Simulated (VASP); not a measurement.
# Ba3SrZr4O12 (Im-3m) in VASP: single point with LDA

Aim: the single point of Ba3SrZr4O12 with LDA.

Program: VASP 6.6.1. These are calculated values, not measurements. Logs are shortened: lines on timing, memory, paths and dates and some standing lists are left out, and cuts for length are marked.

## (1) The cell of the first run

It takes space group Im-3m (No. 229, cubic). Conventional cell: a = 8.269 Å, b = 8.269 Å, c = 8.269 Å, α = 90.00°, β = 90.00°, γ = 90.00°. Within 3.9 Å of Ba (site symmetry 4/mmm) lie 12 O at 2.92 to 2.94 Å and 8 Zr at 3.58 Å. Sr (site symmetry m-3m) has 12 O at 2.91 Å and 8 Zr at 3.58 Å within 3.8 Å. Within 2.7 Å of Zr (site symmetry -3m) lie 6 O at 2.07 Å. Within 2.7 Å of O (site symmetry mm2) lie 2 Zr at 2.07 Å.

## (2) Single point, LDA

Input file INCAR:

```
PREC = Accurate ; ENCUT = 520
EDIFF = 1E-7 ; ISMEAR = 0
SIGMA = 0.01 ; LREAL = Auto
LASPH = T ; NELM = 60
ALGO = Normal ; ISIF = 2
LWAVE = F ; LCHARG = F
GGA = CA ; NBANDS = 96
LUSENCCL = F
```

Input file KPOINTS:

```
Automatic mesh
0
Gamma
  2 2 2
```

Input file POSCAR:

```
Ba3SrZr4O12
1.0
   -4.1345961088      4.1345961088      4.1345961088
    4.1345961088     -4.1345961088      4.1345961088
    4.1345961088      4.1345961088     -4.1345961088
Ba Sr Zr O
3 1 4 12
Direct
    0.0000000000      0.0000000000      0.0000000000
    0.5000000000      0.5000000000      0.0000000000
    0.5000000000      0.0000000000      0.5000000000
    0.0000000000      0.5000000000      0.5000000000
    0.5000000000      0.5000000000      0.5000000000
    0.0000000000      0.0000000000      0.5000000000
    0.0000000000      0.5000000000      0.0000000000
    0.5000000000      0.0000000000      0.0000000000
    0.5026795454      0.2513397727      0.2513397727
    0.0000000000      0.7486602273      0.2513397727
    0.0000000000      0.2513397727      0.7486602273
    0.4973204546      0.7486602273      0.7486602273
    0.2486602273      0.5000000000      0.2513397727
    0.7513397727      0.0026795454      0.2513397727
    0.7513397727      0.5000000000      0.7486602273
    0.2486602273     -0.0026795454      0.7486602273
    0.2486602273      0.2513397727      0.5000000000
    0.7513397727      0.7486602273      0.5000000000
    0.7513397727      0.2513397727      0.0026795454
    0.2486602273      0.7486602273     -0.0026795454
```

Potentials or basis: VASP PAW LDA potentials, release 64 (Ba_sv, Sr_sv, Zr_sv, O).

Started as:

```console
$ cat potpaw_LDA.64/Ba_sv/POTCAR potpaw_LDA.64/Sr_sv/POTCAR potpaw_LDA.64/Zr_sv/POTCAR potpaw_LDA.64/O/POTCAR > POTCAR
$ mpirun -np 1 vasp_std > vasp.out
```

OUTCAR:

```text
PREC = Accurate
   ENCUT = 520
   EDIFF = 1E-7
   ISMEAR = 0
   LREAL = Auto
   LASPH = T
   NELM = 60
   ISIF = 2
   GGA = CA

 ion  position               nearest neighbor table
   1  0.000  0.000  0.000-  13 2.92  14 2.92  16 2.92  17 2.92  19 2.92  20 2.92  18 2.92  15 2.92
                            11 2.94   9 2.94  10 2.94  12 2.94   8 3.58   6 3.58   5 3.58   7 3.58
   2  0.500  0.500  0.000-   9 2.92  10 2.92  12 2.92  18 2.92  19 2.92  20 2.92  17 2.92  11 2.92
                            15 2.94  14 2.94  16 2.94  13 2.94   8 3.58   5 3.58   5 3.58   8 3.58
   3  0.500  0.000  0.500-   9 2.92  11 2.92  12 2.92  14 2.92  15 2.92  16 2.92  13 2.92  10 2.92
                            18 2.94  20 2.94  19 2.94  17 2.94   8 3.58   8 3.58   5 3.58   5 3.58
   4  0.000  0.500  0.500-   9 2.91  10 2.91  11 2.91  12 2.91  13 2.91  14 2.91  15 2.91  16 2.91
                            17 2.91  18 2.91  19 2.91  20 2.91   5 3.58   6 3.58   7 3.58   8 3.58
   5  0.500  0.500  0.500-  17 2.07  18 2.07  13 2.07  15 2.07   9 2.07  12 2.07   3 3.58   4 3.58
                             1 3.58   2 3.58   2 3.58   3 3.58   4 3.58   1 3.58
   6  0.000  0.000  0.500-  17 2.07  18 2.07  14 2.07  16 2.07  10 2.07  11 2.07   3 3.58   4 3.58
                             1 3.58   2 3.58   1 3.58   4 3.58   3 3.58   2 3.58
   7  0.000  0.500  0.000-  19 2.07  20 2.07  13 2.07  15 2.07  10 2.07  11 2.07   3 3.58   4 3.58
                             1 3.58   2 3.58   4 3.58   1 3.58   2 3.58   3 3.58
   8  0.500  0.000  0.000-  19 2.07  20 2.07  14 2.07  16 2.07   9 2.07  12 2.07   3 3.58   4 3.58
                             1 3.58   2 3.58   3 3.58   2 3.58   1 3.58   4 3.58
   9  0.503  0.251  0.251-   5 2.07   8 2.07   4 2.91   3 2.92   2 2.92   1 2.94
  10  0.000  0.749  0.251-   6 2.07   7 2.07   4 2.91   3 2.92   2 2.92   1 2.94
  11  0.000  0.251  0.749-   6 2.07   7 2.07   4 2.91   2 2.92   3 2.92   1 2.94
  12  0.497  0.749  0.749-   5 2.07   8 2.07   4 2.91   3 2.92   2 2.92   1 2.94
  13  0.249  0.500  0.251-   5 2.07   7 2.07   4 2.91   3 2.92   1 2.92   2 2.94
  14  0.751  0.003  0.251-   6 2.07   8 2.07   4 2.91   3 2.92   1 2.92   2 2.94
  15  0.751  0.500  0.749-   5 2.07   7 2.07   4 2.91   1 2.92   3 2.92   2 2.94
  16  0.249  0.997  0.749-   6 2.07   8 2.07   4 2.91   3 2.92   1 2.92   2 2.94
  17  0.249  0.251  0.500-   5 2.07   6 2.07   4 2.91   2 2.92   1 2.92   3 2.94
  18  0.751  0.749  0.500-   5 2.07   6 2.07   4 2.91   1 2.92   2 2.92   3 2.94
  19  0.751  0.251  0.003-   7 2.07   8 2.07   4 2.91   2 2.92   1 2.92   3 2.94
  20  0.249  0.749  0.997-   7 2.07   8 2.07   4 2.91   2 2.92   1 2.92   3 2.94

  LATTYP: Found a body centered cubic cell.
 ALAT       =     8.2691922176

  Lattice vectors:

 A1 = (  -4.1345961088,   4.1345961088,   4.1345961088)
 A2 = (   4.1345961088,  -4.1345961088,   4.1345961088)
 A3 = (   4.1345961088,   4.1345961088,  -4.1345961088)

Analysis of symmetry for initial positions (statically):
=====================================================================
 Subroutine PRICEL returns:
 Original cell was already a primitive cell.

 Routine SETGRP: Setting up the symmetry group for a
 body centered cubic supercell.

 Subroutine GETGRP returns: Found 48 space group operations
 (whereof 16 operations were pure point group operations)
 out of a pool of 48 trial point group operations.

The static configuration has the point symmetry D_4h.
 The point group associated with its full space group is O_h .

Analysis of symmetry for dynamics (positions and initial velocities):
=====================================================================
 Subroutine PRICEL returns:
 Original cell was already a primitive cell.

 Routine SETGRP: Setting up the symmetry group for a
 body centered cubic supercell.

 Subroutine GETGRP returns: Found 48 space group operations
 (whereof 16 operations were pure point group operations)
 out of a pool of 48 trial point group operations.

The dynamic configuration has the point symmetry D_4h.
 The point group associated with its full space group is O_h .

 Subroutine INISYM returns: Found 48 space group operations
 (whereof 16 operations are pure point group operations),
 and found     1 'primitive' translations

----------------------------------------------------------------------------------------

                                     Primitive cell

  volume of cell :     282.7218

  direct lattice vectors                    reciprocal lattice vectors
    -4.134596109  4.134596109  4.134596109     0.000000000  0.120930796  0.120930796
     4.134596109 -4.134596109  4.134596109     0.120930796  0.000000000  0.120930796
     4.134596109  4.134596109 -4.134596109     0.120930796  0.120930796  0.000000000

  length of vectors
[... 55 lines left out ...]
 Generating k-lattice:

  Cartesian coordinates                     Fractional coordinates (reciprocal lattice)
     0.000000000  0.060465398  0.060465398     0.500000000  0.000000000  0.000000000
     0.060465398  0.000000000  0.060465398     0.000000000  0.500000000  0.000000000
     0.060465398  0.060465398  0.000000000     0.000000000  0.000000000  0.500000000

  Length of vectors
     0.085510986  0.085510986  0.085510986

  Shift w.r.t. Gamma in fractional coordinates (k-lattice)
     0.000000000  0.000000000  0.000000000

 Subroutine IBZKPT returns following result:
 ===========================================

 Found      3 irreducible k-points:

 Following reciprocal coordinates:
            Coordinates               Weight
  0.000000  0.000000  0.000000      1.000000
  0.500000  0.000000  0.000000      6.000000
  0.500000  0.500000  0.500000      1.000000
   k-points           NKPTS =      3   k-points in BZ     NKDIM =      3   number of bands    NBANDS=     96
   number of dos      NEDOS =    301   number of ions     NIONS =     20
   total plane-waves  NPLWV = 157464
   dimension x,y,z NGX =    54 NGY =   54 NGZ =   54
   dimension x,y,z NGXF=   108 NGYF=  108 NGZF=  108
   ions per type =               3   1   4  12
   NGX,Y,Z   is equivalent  to a cutoff of  12.54, 12.54, 12.54 a.u.
   NGXF,Y,Z  is equivalent  to a cutoff of  25.07, 25.07, 25.07 a.u.
 SYSTEM =  unknown system
   PREC   = accura    normal or accurate (medium, high low for compatibility)
   ISTART =      0    job   : 0-new  1-cont  2-samecut
   ICHARG =      2    charge: 1-file 2-atom 10-const
   ISPIN  =      1    spin polarized calculation?
   LNONCOLLINEAR =      F non collinear calculations
   LSORBIT =      F    spin-orbit coupling
   LASPH  =      T    aspherical Exc in radial PAW
   ENCUT  =  520.0 eV  38.22 Ry    6.18 a.u.  13.32 13.32 13.32*2*pi/ulx,y,z
   NELM   =     60;   NELMIN=  2; NELMDL= -5     # of ELM steps
   EDIFF  = 0.1E-06   stopping-criterion for ELM
   LREAL  =      T    real-space projection
   EDIFFG = 0.1E-05   stopping-criterion for IOM
   NSW    =      0    number of steps for IOM
   IBRION =     -1    ionic relax: 0-MD 1-quasi-New 2-CG
   NFREE  =      0    steps in history (QN), initial steepest desc. (CG)
   ISIF   =      2    stress and relaxation
   ISYM   =      2    0-nonsym 1-usesym 2-fastsym
   POTIM  = 0.5000    time-step for ionic-motion
   TEBEG  =    0.0;   TEEND  =   0.0 temperature during run
   PSTRESS=    0.0 pullay stress
   NELECT =     160.0000    total number of electrons
   NUPDOWN=      -1.0000    fix difference up-down
   EMIN   =  10.00;   EMAX   =-10.00  energy-range for DOS
   EFERMI =   0.00;   METHOD = LEGACY
   ISMEAR =     0;   SIGMA  =   0.01  broadening in eV -4-tet -1-fermi 0-gaus
   EFERMI_NEDOS =   21; number of points for ismear=-14 and -15
   IALGO  =     38    algorithm
   IMIX   =      4    mixing-type and parameters
     AMIX     =   0.40;   BMIX     =  1.00
     AMIX_MAG =   1.60;   BMIX_MAG =  1.00
  volume/ion in A,a.u.               =      14.14        95.40
  Fermi-wavevector in a.u.,A,eV,Ry     =   1.354134  2.558943 24.948727  1.833680
  Thomas-Fermi vector in A             =   2.481331
   LORBIT       =      0    0 simple, 1 ext, 2 COOP (PROOUT), +10 PAW based schemes
   GGA     = CA    functional components
   LHFCALC =     F    Hartree Fock is set to
   AEXX    =    0.0000 exact exchange contribution
   IVDW    =     0    specifies the selected vdW correction
   LEPSILON=     F    determine dielectric tensor
   LRPA    =     F    only Hartree local field effects (RPA)
 non-spin polarized calculation
 Gauss-broadening in eV      SIGMA  =   0.01
  energy-cutoff  :      520.00
  volume of cell :      282.72
 maximum number of plane-waves:      7707
 NGX is ok and might be reduce to    54
   NGX = 27   NGY = 27   NGZ = 27

 number of electron     160.0000043 magnetization

 Free energy of the ion-electron system (eV)
  ---------------------------------------------------
  ext. energy  EPLUGINS =         0.00000000
  ---------------------------------------------------
  free energy    TOTEN  =      -182.34355952 eV

  energy without entropy =     -182.34355952  energy(sigma->0) =     -182.34355952

 E-fermi :   3.8067     XC(G=0): -11.3636

 val. band max:        3.7181696332   @ k =   0.5000   0.5000   0.5000
 cond. band min:       6.8783591601   @ k =   0.0000   0.0000   0.0000
 fundamental gap:      3.1601895269
 Fermi energy:         3.8067208940

 k-point     1 :       0.0000    0.0000    0.0000
  band No.  band energies     occupation
      1     -42.7206      2.00000
      2     -42.7119      2.00000
      3     -42.7119      2.00000
      4     -42.7119      2.00000
      5     -29.2675      2.00000
      6     -21.4114      2.00000
[... 274 lines left out ...]
     91       9.7773      0.00000
     92       9.7773      0.00000
 [bands above 92 left out]

------------------------ aborting loop because EDIFF is reached ----------------------------------------

  FORCE on cell =-STRESS in cart. coord.  units (eV):
  Direction    XX          YY          ZZ          XY          YZ          ZX
  --------------------------------------------------------------------------------------
  -------------------------------------------------------------------------------------
  Total        2.3619593      2.3619593      2.3619593      0.0000000     -0.0000000     -0.0000000
  in kB       13.3851649     13.3851649     13.3851649      0.0000000     -0.0000000     -0.0000000
  external PRESSURE =      13.3851649 kB  Pullay stress =       0.0000000 kB

 VOLUME and BASIS-vectors are now :
 -----------------------------------------------------------------------------
  energy-cutoff  :      520.00
  volume of cell :      282.72
      direct lattice vectors                 reciprocal lattice vectors
    -4.134596109  4.134596109  4.134596109     0.000000000  0.120930796  0.120930796
     4.134596109 -4.134596109  4.134596109     0.120930796  0.000000000  0.120930796
     4.134596109  4.134596109 -4.134596109     0.120930796  0.120930796  0.000000000

 POSITION                                       TOTAL-FORCE (eV/Angst)
 -----------------------------------------------------------------------------------
      0.00000      0.00000      0.00000         0.000000     -0.000000     -0.000000
      0.00000      0.00000      4.13460         0.000000     -0.000000      0.000000
      0.00000      4.13460      0.00000         0.000000     -0.000000      0.000000
      4.13460      0.00000      0.00000         0.000000     -0.000000      0.000000
      2.06730      2.06730      2.06730         0.000000     -0.000000      0.000000
      2.06730      2.06730     -2.06730         0.000000     -0.000000      0.000000
[... 12 lines left out ...]
     -2.05622      2.07838      4.13460         0.016133      0.016133      0.000000
      6.19082      2.05622      0.00000        -0.016133     -0.016133     -0.000000
 -----------------------------------------------------------------------------------
    total drift:                                0.000000      0.000000     -0.000000

  FREE ENERGIE OF THE ION-ELECTRON SYSTEM (eV)
  ---------------------------------------------------
  free  energy   TOTEN  =      -182.3435595248 eV

  energy  without entropy=     -182.3435595248  energy(sigma->0) =     -182.34355952
```

It took 18 s on 1 × NVIDIA H100 80GB with 1 thread of Intel Xeon Platinum 8481C at 2.70GHz (Sapphire Rapids), shared host; peak memory 1.4 GiB.

What came out:

```yaml
Free_energy: -182.3436 eV
Pressure: 1.3 GPa
Largest_force: 0.023 eV/Å
Band_gap_on_the_k_mesh: 3.16 eV, indirect (least direct gap 3.23 eV)
```

Forces in eV/Å, atoms in the order of the input:
```
Ba   0.000  0.000  0.000
Ba   0.000  0.000  0.000
Ba   0.000  0.000  0.000
Sr   0.000  0.000  0.000
Zr   0.000  0.000  0.000
Zr   0.000  0.000  0.000
Zr   0.000  0.000  0.000
Zr   0.000  0.000  0.000
O    0.000  0.016  0.016
O    0.000  0.016 -0.016
O    0.000 -0.016  0.016
O    0.000 -0.016 -0.016
O    0.016  0.000 -0.016
O    0.016  0.000  0.016
O   -0.016  0.000  0.016
O   -0.016  0.000 -0.016
O    0.016 -0.016  0.000
O   -0.016  0.016  0.000
O    0.016  0.016  0.000
O   -0.016 -0.016  0.000
```

Levels at points of the mesh, in eV from the valence-band top:
```
           k point  band 78  band 79  band 80  band 81  band 82  band 83
(0.00, 0.00, 0.00)    -0.10    -0.07    -0.07     3.16     3.16     3.16
(0.50, 0.00, 0.00)    -0.50    -0.47    -0.46     4.56     4.59     4.60
(0.50, 0.50, 0.50)     0.00     0.00     0.00     3.62     3.62     3.69
```

Caveat: the k points lie up to 0.54 Å⁻¹ apart; spin-orbit coupling is left out, which moves the levels of the heavy elements.
